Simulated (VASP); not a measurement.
```
CELL_PARAMETERS angstrom
      2.27612    -3.76349     0.00000
      2.27612     3.76349     0.00000
      0.00000     0.00000    13.57025
ATOMIC_POSITIONS crystal
  Hg 0.34214 0.65786 0.99686
  Hg 0.65786 0.34214 0.49686
  I  0.08629 0.91371 0.85899
  I  0.91371 0.08629 0.35899
  I  0.60269 0.39731 0.13235
  I  0.39731 0.60269 0.63235
```

Calculation: PBE GGA with D3 dispersion (Becke-Johnson damping), VASP's PBE PAW potentials (set 64) (plane waves; VASP). Run with 400 eV cut-off, Gaussian smearing of 0.050 eV, potentials Hg I.

Unless said otherwise, spin-orbit coupling is left out, though it shifts the bands of the heavy elements here.

Problem. Give the energies of bands 17 to 30 at the high-symmetry points, in eV from the valence-band maximum.

Solution. 
```tsv
band	Γ	Y	C0	Z	A0	T	S	R
17	-2.17	-2.90	-2.63	-1.60	-2.59	-2.93	-2.73	-2.75
18	-1.32	-2.69	-2.61	-1.60	-2.59	-2.93	-2.45	-2.75
19	-0.67	-2.09	-2.17	-0.66	-2.02	-1.80	-2.27	-1.90
20	-0.43	-1.99	-1.80	-0.66	-2.02	-1.80	-1.98	-1.90
21	-0.40	-1.55	-1.77	-0.41	-1.81	-1.40	-1.22	-0.94
22	-0.22	-1.13	-1.66	-0.41	-1.81	-1.40	-0.80	-0.94
23	-0.22	-0.77	-1.05	-0.20	-0.90	-0.57	-0.70	-0.80
24	-0.21	-0.48	-0.85	-0.20	-0.90	-0.57	-0.59	-0.80
25	-0.19	-0.25	-0.84	-0.09	-0.40	-0.42	-0.38	-0.42
26	-0.12	-0.20	-0.06	-0.09	-0.40	-0.42	-0.36	-0.42
27	1.82	1.67	2.04	2.45	2.18	1.99	1.94	2.24
28	3.01	1.99	2.42	2.45	2.18	1.99	2.33	2.24
29	4.17	4.78	5.02	4.26	5.12	4.83	4.03	4.09
30	4.32	5.17	5.11	4.26	5.12	4.83	4.13	4.09
```

The gap is indirect, 1.67 eV, from the valence maximum at Γ-Y at 0.43 to the conduction minimum at Y.

The structure comes from a measured HgI2 entry (Cmc2_1) of the Crystallography Open Database, whose conditions weren't checked. It was relaxed first.
